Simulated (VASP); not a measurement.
Output of a VASP run:

OSZICAR:
```
...
DAV:   3    -0.131378898491E+03   -0.73275E-05   -0.34081E-04  2026   0.112E-01    0.232E-02
DAV:   4    -0.131378889159E+03    0.93311E-05   -0.31669E-04  1898   0.113E-01    0.139E-02
DAV:   5    -0.131378881208E+03    0.79515E-05   -0.66431E-05  1546   0.488E-02
   7 F= -.13137888E+03 E0= -.13137945E+03  d E =-.209885E-02
       N       E                     dE             d eps       ncg     rms          rms(c)
DAV:   1    -0.131378635727E+03    0.25343E-03   -0.30446E-01  1620   0.296E+00    0.115E-01
DAV:   2    -0.131380036600E+03   -0.14009E-02   -0.16812E-02  1668   0.722E-01    0.610E-02
DAV:   3    -0.131380112824E+03   -0.76224E-04   -0.23673E-03  2160   0.309E-01    0.506E-02
DAV:   4    -0.131380001000E+03    0.11182E-03   -0.94069E-04  2208   0.185E-01    0.192E-02
DAV:   5    -0.131380002766E+03   -0.17661E-05   -0.79640E-05  1744   0.534E-02
   8 F= -.13138000E+03 E0= -.13138071E+03  d E =-.112156E-02
       N       E                     dE             d eps       ncg     rms          rms(c)
DAV:   1    -0.131376000449E+03    0.40006E-02   -0.10876E+00  1620   0.560E+00    0.219E-01
DAV:   2    -0.131380999764E+03   -0.49993E-02   -0.59858E-02  1638   0.136E+00    0.115E-01
DAV:   3    -0.131381271557E+03   -0.27179E-03   -0.78652E-03  2152   0.567E-01    0.933E-02
DAV:   4    -0.131380899201E+03    0.37236E-03   -0.33286E-03  2202   0.347E-01    0.358E-02
DAV:   5    -0.131380899297E+03   -0.96693E-07   -0.29239E-04  1940   0.103E-01    0.158E-02
DAV:   6    -0.131380899528E+03   -0.23051E-06   -0.41983E-05  1746   0.308E-02
   9 F= -.13138090E+03 E0= -.13138183E+03  d E =-.201832E-02
       N       E                     dE             d eps       ncg     rms          rms(c)
DAV:   1    -0.131378446910E+03    0.24524E-02   -0.51230E-01  1620   0.372E+00    0.175E-01
DAV:   2    -0.131381510699E+03   -0.30638E-02   -0.33785E-02  1658   0.929E-01    0.986E-02
DAV:   3    -0.131381516100E+03   -0.54003E-05   -0.11857E-03  1912   0.201E-01    0.507E-02
DAV:   4    -0.131381561275E+03   -0.45175E-04   -0.13388E-03  2130   0.238E-01    0.363E-02
DAV:   5    -0.131381491285E+03    0.69990E-04   -0.56824E-04  1858   0.143E-01    0.134E-02
DAV:   6    -0.131381491770E+03   -0.48521E-06   -0.26728E-05  1440   0.274E-02
  10 F= -.13138149E+03 E0= -.13138244E+03  d E =-.592242E-03
       N       E                     dE             d eps       ncg     rms          rms(c)
DAV:   1    -0.131381476598E+03    0.14687E-04   -0.30519E-03  1626   0.288E-01    0.137E-02
DAV:   2    -0.131381494303E+03   -0.17705E-04   -0.19819E-04  1676   0.711E-02    0.758E-03
DAV:   3    -0.131381494637E+03   -0.33397E-06   -0.75547E-06  1078   0.172E-02    0.396E-03
DAV:   4    -0.131381494687E+03   -0.50014E-07   -0.79012E-06  1162   0.196E-02
  11 F= -.13138149E+03 E0= -.13138244E+03  d E =-.595159E-03
       N       E                     dE             d eps       ncg     rms          rms(c)
DAV:   1    -0.131381451790E+03    0.42846E-04   -0.14626E-01  1620   0.182E+00    0.735E-02
DAV:   2    -0.131381801981E+03   -0.35019E-03   -0.45300E-03  1850   0.359E-01    0.418E-02
DAV:   3    -0.131381813160E+03   -0.11178E-04   -0.69809E-04  2096   0.173E-01    0.311E-02
DAV:   4    -0.131381779102E+03    0.34057E-04   -0.35644E-04  1800   0.114E-01    0.152E-02
DAV:   5    -0.131381778248E+03    0.85395E-06   -0.47759E-05  1654   0.414E-02
  12 F= -.13138178E+03 E0= -.13138274E+03  d E =-.283562E-03
```

### OUTCAR
```
------------------------ aborting loop because EDIFF is reached ----------------------------------------
  FORCE on cell =-STRESS in cart. coord.  units (eV):
  Direction    XX          YY          ZZ          XY          YZ          ZX
  --------------------------------------------------------------------------------------
  Total       -4.7881599     -4.7881599     -0.2462776      0.0000000      0.0000000      0.0000000
  in kB      -26.8421641    -26.8421641     -1.3806186      0.0000000      0.0000000      0.0000000
  external PRESSURE =     -18.3549822 kB  Pullay stress =       0.0000000 kB
  volume of cell :      285.80
      direct lattice vectors                 reciprocal lattice vectors
     3.166817562  0.000000000  0.000000000     0.315774427  0.000000000  0.000000000
     0.000000000  3.166817562  0.000000000     0.000000000  0.315774427  0.000000000
     0.000000000  0.000000000 28.498080480     0.000000000  0.000000000  0.035090083
 POSITION                                       TOTAL-FORCE (eV/Angst)
 -----------------------------------------------------------------------------------
      0.00000      1.58341      8.79490         0.000000     -0.000000      0.000299
      1.58341      3.16682     10.93631         0.000000     -0.000000     -0.008734
      0.00000      1.58341     13.09719         0.000000     -0.000000      0.000426
      1.58341      0.00000     15.40089         0.000000     -0.000000     -0.000426
      0.00000      1.58341     17.56177        -0.000000      0.000000      0.008734
      1.58341      3.16682     19.70318         0.000000      0.000000     -0.000299
      3.16682      1.58341     10.87488         0.000000     -0.000000      0.003129
      1.58341      0.00000      8.59434         0.000000     -0.000000      0.005834
      0.00000      1.58341     15.34440         0.000000      0.000000      0.000541
      1.58341      3.16682     13.15368         0.000000     -0.000000     -0.000541
      0.00000      1.58341     19.90374         0.000000     -0.000000     -0.005834
      1.58341      0.00000     17.62320         0.000000      0.000000     -0.003129
 -----------------------------------------------------------------------------------
    total drift:                                0.000000      0.000000      0.000000
  FREE ENERGIE OF THE ION-ELECTRON SYSTEM (eV)
  ---------------------------------------------------
  free  energy   TOTEN  =      -131.3817782481 eV

  energy  without entropy=     -131.3846582004  energy(sigma->0) =     -131.38273823

 reached required accuracy - stopping structural energy minimisation
```
(Selected blocks of OUTCAR.)

**POSCAR**
```
TaC(100) slab
1
    3.1668175622    -0.0000000000    -0.0000000000
   -0.0000000000     3.1668175622     0.0000000000
    0.0000000000     0.0000000000    28.4980804796
Ta C
6 6
Direct
  0.0000000000   0.5000000000   0.3035590000
  0.5000000000   0.0000000000   0.3821350000
  0.0000000000   0.5000000000   0.4607120000
  0.5000000000   0.0000000000   0.5392880000
  0.0000000000   0.5000000000   0.6178650000
  0.5000000000   0.0000000000   0.6964410000
  0.0000000000   0.5000000000   0.3821350000
  0.5000000000   0.0000000000   0.3035590000
  0.0000000000   0.5000000000   0.5392880000
  0.5000000000   0.0000000000   0.4607120000
  0.0000000000   0.5000000000   0.6964410000
  0.5000000000   0.0000000000   0.6178650000
```

Q: Write an INCAR and KPOINTS that could have produced this output.

A: One answer among several that fit: the input of the run itself, PBE GGA, plane waves, VASP's PBE PAW potentials (set 64).

File KPOINTS:
```
Automatic mesh
0
Gamma
9 9 1
0 0 0
```

**INCAR**
```
LREAL = .FALSE.
DIPOL = 0.5 0.5 0.5
EDIFFG = -0.03   ! ionic stop
LCHARG = .FALSE.
LASPH = .TRUE.
ENCUT = 450
IBRION = 2   ! conjugate gradients
SYSTEM = TaC(100) slab
LMAXMIX = 6
NSW = 50   ! most ionic steps
NELM = 100   ! most electronic steps
NELMIN = 4
SIGMA = 0.1   ! width (eV)
EDIFF = 1E-5   ! SCF stop (eV)
ISMEAR = 1
ISIF = 2
LWAVE = .TRUE.
LDIPOL = .TRUE.
IDIPOL = 3
PREC = Normal
GGA = PE   ! PBE
ALGO = Normal
```

POTCAR, in this order: Ta_pv C (PBE.64 set). Program: vasp_std.

At this cut-off the stress carries a Pulay error, which pulls relaxed volumes low.

The cell is a thin slab with vacuum, built from TaC (rock salt): (100) face.
